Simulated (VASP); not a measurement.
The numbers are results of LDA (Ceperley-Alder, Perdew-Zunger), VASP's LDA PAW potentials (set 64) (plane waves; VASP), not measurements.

A VASP calculation is set up with these files.

### INCAR
```
LWAVE=F
SIGMA=0.01   # width (eV)
SYSTEM=SiSe2
LMAXMIX=4   # l cut-off of mixed one-centre charges
PREC=Accurate
LCHARG=F
ISMEAR=0   # Gaussian
EDIFF=1E-6   # SCF stop (eV)
ALGO=Normal   # blocked Davidson
NELM=100   # most electronic steps
LASPH=T
ISIF=2   # forces and stress, cell fixed
ENCUT=300
LREAL=F   # projection in real space or not
```

File KPOINTS:
```
Automatic mesh
0
Gamma
3 3 3
0 0 0
```

POSCAR:
```
SiSe2
1
   -3.3720650000     4.7715450000     2.9649570000
    3.3720650000    -4.7715450000     2.9649570000
    3.3720650000     4.7715450000    -2.9649570000
Si Se
2 4
Direct
  0.7500000000   0.7500000000   0.0000000000
  0.2500000000   0.2500000000   0.0000000000
  0.3736400000   0.6892700000   0.0629100000
  0.6263600000   0.3107300000   0.9370900000
  0.1263600000   0.1892700000   0.3156300000
  0.8736400000   0.8107300000   0.6843700000
```

POTCAR, in this order: Si Se (LDA.64 set). Program: vasp_std.

What VASP printed:

### OSZICAR
```
       N       E                     dE             d eps       ncg     rms          rms(c)
DAV:   1     0.129415845054E+03    0.12942E+03   -0.90832E+03   320   0.833E+02
DAV:   2    -0.195506152860E+02   -0.14897E+03   -0.14279E+03   440   0.175E+02
DAV:   3    -0.309609551474E+02   -0.11410E+02   -0.11331E+02   380   0.558E+01
DAV:   4    -0.312059657752E+02   -0.24501E+00   -0.24436E+00   432   0.886E+00
DAV:   5    -0.312094933915E+02   -0.35276E-02   -0.35269E-02   372   0.110E+00    0.989E+00
DAV:   6    -0.307279141497E+02    0.48158E+00   -0.57253E-01   384   0.345E+00    0.561E+00
DAV:   7    -0.305927014378E+02    0.13521E+00   -0.47994E-01   352   0.321E+00    0.848E-01
DAV:   8    -0.305894222158E+02    0.32792E-02   -0.39082E-02   384   0.107E+00    0.373E-01
DAV:   9    -0.305893558777E+02    0.66338E-04   -0.13351E-03   428   0.217E-01    0.156E-01
DAV:  10    -0.305893603384E+02   -0.44607E-05   -0.23131E-04   384   0.791E-02    0.681E-02
DAV:  11    -0.305893641434E+02   -0.38050E-05   -0.52923E-05   368   0.423E-02    0.159E-02
DAV:  12    -0.305893649470E+02   -0.80367E-06   -0.54175E-06   384   0.122E-02
   1 F= -.30589365E+02 E0= -.30589365E+02  d E =-.297268E-23
```

File OUTCAR:
```
------------------------ aborting loop because EDIFF is reached ----------------------------------------
  FORCE on cell =-STRESS in cart. coord.  units (eV):
  Direction    XX          YY          ZZ          XY          YZ          ZX
  --------------------------------------------------------------------------------------
  Total       -2.1157865     -2.1216756     -2.8693829     -0.0000000      0.0000000      0.0000000
  in kB      -17.7643400    -17.8137853    -24.0916051     -0.0000000      0.0000000      0.0000000
  external PRESSURE =     -19.8899101 kB  Pullay stress =       0.0000000 kB
  volume of cell :      190.82
      direct lattice vectors                 reciprocal lattice vectors
    -3.372065000  4.771545000  2.964957000     0.000000000  0.104787862  0.168636510
     3.372065000 -4.771545000  2.964957000     0.148277094  0.000000000  0.168636510
     3.372065000  4.771545000 -2.964957000     0.148277094  0.104787862  0.000000000
  FREE ENERGIE OF THE ION-ELECTRON SYSTEM (eV)
  ---------------------------------------------------
  free  energy   TOTEN  =       -30.5893649470 eV

  energy  without entropy=      -30.5893649470  energy(sigma->0) =      -30.58936495
```
(Selected blocks of OUTCAR.)

The structure comes from a computed database's SiSe2 entry; how it stands against other phases isn't given here. The cell was not relaxed at this level. The k-mesh is coarse (spacing up to 0.47 per Å, 2π included), so the numbers may not be converged in it. The run is one of a series of settings (GGA removed, POTCAR Si Se (LDA.64 set) against the base run), some of them coarse on purpose.
